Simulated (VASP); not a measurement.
VASP input:

File POSCAR:
```
HgS
1
    0.0000000000     2.9997769828     2.8797859035
    2.9997769828     0.0000000000     2.8797859035
    2.9997769828     2.9997769828     0.0000000000
Hg S
1 1
Direct
  1.0000000000   0.0000000000   1.0000000000
  0.2500000000   0.2500000000   0.2500000000
```

KPOINTS:
```
Automatic mesh
0
Gamma
10 10 10
0 0 0
```

### INCAR
```
SYSTEM = HgS
PREC = Accurate
ENCUT = 480
EDIFF = 1E-7
NELM = 100
ALGO = Normal
LREAL = .FALSE.
LASPH = .TRUE.
ISMEAR = 1
SIGMA = 0.1
GGA = PE
LMAXMIX = 6
LWAVE = .FALSE.
LCHARG = .FALSE.
ISIF = 2
```

POTCAR, in this order: Hg S (PBE.64 set). Program: vasp_std.

Problem. Translate this PBE calculation to the unnamed code.

Solution. One equivalent input (not run):
Unnamed-code input:
```yaml
crystal:
  lattice:
    - [0.0000000, 2.9997770, 2.8797859]
    - [2.9997770, 0.0000000, 2.8797859]
    - [2.9997770, 2.9997770, 0.0000000]
  atoms:
    - { symbol: Hg, position: [1.0000000, 0.0000000, 1.0000000] }
    - { symbol: S, position: [0.2500000, 0.2500000, 0.2500000] }
kpoints:
  mp_grid: { grid: [10, 10, 10] }
hamiltonian:
  xc: pbe
  pseudopotentials: { kind: paw }
scf:
  occupations: { method: methfessel_paxton, width: 0.1 }
  max_iter: 100
output: { forces: true, stress: true, eigenvalues: true }
```
The two are equivalent in intent, not identical: each code has its own PAW files, so the cut-off isn't converted (ENCUT is set for VASP's; basis.ecutwfc is left out, and the unnamed code then takes the one that its files recommend); the unnamed code stops its SCF on the density residual and VASP on the energy change (EDIFF).

The compound is HgS in the zinc blende structure, metacinnabar; cinnabar is the stable form. This cell was strained or had an atom moved on purpose.
